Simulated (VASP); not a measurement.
Output of a VASP run:

**OSZICAR**
```
       N       E                     dE             d eps       ncg     rms          rms(c)
DAV:   1     0.483386493729E+03    0.48339E+03   -0.21739E+04  4508   0.167E+03
DAV:   2     0.116364647240E+02   -0.47175E+03   -0.46253E+03  4588   0.478E+02
DAV:   3    -0.478188796522E+02   -0.59455E+02   -0.58191E+02  6682   0.164E+02
DAV:   4    -0.501776036727E+02   -0.23587E+01   -0.23219E+01  5494   0.315E+01
DAV:   5    -0.502465364836E+02   -0.68933E-01   -0.68680E-01  6122   0.572E+00    0.484E+01
DAV:   6    -0.431165314333E+02    0.71300E+01   -0.52977E+01  6774   0.639E+01    0.225E+01
DAV:   7    -0.423745172756E+02    0.74201E+00   -0.66846E+00  6830   0.307E+01    0.147E+01
DAV:   8    -0.422653948088E+02    0.10912E+00   -0.66179E-01  7124   0.896E+00    0.984E-01
DAV:   9    -0.422617934363E+02    0.36014E-02   -0.30393E-02  5537   0.137E+00    0.484E-01
DAV:  10    -0.422596937484E+02    0.20997E-02   -0.72445E-03  6224   0.103E+00    0.139E-01
DAV:  11    -0.422596121135E+02    0.81635E-04   -0.13185E-03  5364   0.253E-01    0.541E-02
DAV:  12    -0.422596173027E+02   -0.51893E-05   -0.74908E-05  6536   0.118E-01    0.324E-02
DAV:  13    -0.422596177658E+02   -0.46304E-06   -0.15965E-05  5514   0.301E-02    0.454E-03
DAV:  14    -0.422596176541E+02    0.11168E-06   -0.65944E-07  5868   0.630E-03    0.191E-03
DAV:  15    -0.422596176615E+02   -0.74115E-08   -0.13575E-07  3227   0.513E-03
   1 F= -.43679843E+02 E0= -.43679843E+02  d E =0.000000E+00
```

### OUTCAR
```
------------------------ aborting loop because EDIFF is reached ----------------------------------------
 Edisp (eV)   -1.42023
  FORCE on cell =-STRESS in cart. coord.  units (eV):
  Direction    XX          YY          ZZ          XY          YZ          ZX
  --------------------------------------------------------------------------------------
  Total       0.00900     0.00900     0.08569    -0.00000     0.00000     0.00000
  in kB       0.22155     0.22155     2.10871    -0.00000     0.00000     0.00000
  external pressure =        0.85 kB  Pullay stress =        0.00 kB
  volume of cell :       65.11
      direct lattice vectors                 reciprocal lattice vectors
     4.524054676  0.000000000  0.000000000     0.221040653  0.000000000  0.000000000
     0.000000000  4.524054676  0.000000000     0.000000000  0.221040653  0.000000000
     0.000000000  0.000000000  3.181072979     0.000000000  0.000000000  0.314359339
  FREE ENERGIE OF THE ION-ELECTRON SYSTEM (eV)
  ---------------------------------------------------
  free  energy   TOTEN  =       -43.6798431785 eV

  energy  without entropy=      -43.6798431785  energy(sigma->0) =      -43.67984318

 total charge

# of ion       s       p       d       tot
------------------------------------------
    1        0.614   0.806   6.855   8.275
    2        0.614   0.806   6.855   8.275
    3        1.554   3.446   0.000   5.000
    4        1.554   3.446   0.000   5.000
    5        1.554   3.446   0.000   5.000
    6        1.554   3.446   0.000   5.000
--------------------------------------------------
tot          7.444  15.396  13.710  36.549

 Electric field gradients after diagonalization (V/A^2)
 (convention: |V_zz| > |V_xx| > |V_yy|)
----------------------------------------------------------------------
 ion       V_xx      V_yy      V_zz     asymmetry (V_yy - V_xx)/ V_zz
----------------------------------------------------------------------
   1    -181.468   -14.695   196.163       0.850
   2    -181.468   -14.695   196.163       0.850
   3      58.258    41.155   -99.413       0.172
   4      58.258    41.155   -99.413       0.172
   5      58.258    41.155   -99.413       0.172
   6      58.258    41.155   -99.413       0.172
```
(Selected blocks of OUTCAR.)

**POSCAR**
```
IrO2
1
    4.5240546759     0.0000000000     0.0000000000
    0.0000000000     4.5240546759     0.0000000000
    0.0000000000     0.0000000000     3.1810729786
Ir O
2 4
Direct
  0.0000000000   0.0000000000   0.0000000000
  0.5000000000   0.5000000000   0.5000000000
  0.3082785294   0.3082785294   0.0000000000
  0.8082785294   0.1917214706   0.5000000000
  0.1917214706   0.8082785294   0.5000000000
  0.6917214706   0.6917214706   0.0000000000
```

Q: Reconstruct the remaining input files.

A: One answer among several that fit: the input of the run itself, PBE GGA with D3 dispersion (zero damping), plane waves, VASP's PBE PAW potentials (set 64).

INCAR:
```
! general
SYSTEM  = IrO2
PREC    = Accurate
ENCUT   = 520
LREAL   = F
LASPH   = T

! electronic loop
EDIFF   = 1E-7
NELM    = 100
ALGO    = Normal
LMAXMIX = 6

! smearing
ISMEAR  = -5

! functional
GGA     = PE
IVDW    = 11

! ions
ISIF    = 2

! output
LWAVE   = F
LCHARG  = T
LORBIT  = 11
NEDOS   = 601

! other
LEFG    = T
```

KPOINTS:
```
Automatic mesh
0
gamma
 8 8 11
```

POTCAR, in this order: Ir O (PBE.64 set). Program: vasp_std.

For a metal the tetrahedron method with Blöchl corrections gives inexact stress and forces.

The compound is IrO2 in the rutile structure. It was relaxed first.
